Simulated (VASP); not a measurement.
A 70-atom supercell of GaN (wurtzite) holds Ga vacancy with a neighbouring N vacancy in charge state -2. It is relaxed twice with PBE, for total moments of 0 (no spin polarization) and 2 μB. The energies compared are single HSE06 runs at these PBE geometries, without further relaxation. Method: HSE06 screened hybrid, VASP's PBE PAW potentials (set 64) (plane waves; VASP 6.6.1). Settings: PREC = Normal, LREAL = Auto, ISYM = 0, NELECT = 282.0, EDIFF = 1E-5, 400 eV cut-off, 1×1×1 Γ-centred mesh, Gaussian smearing of 0.050 eV, potentials Ga N.

The cell is charged, with a uniform compensating background. The supercell is sampled at Γ alone, which is coarse: total energies, pressure and levels can be off, energies of defects by several tenths of an eV.

Which spin state lies lower, and by how much?

The state with 0 μB lies lower, by 1.64 eV.

The cell is a supercell with a defect, built from GaN (wurtzite). The cell's shape comes from a PBE relaxation.
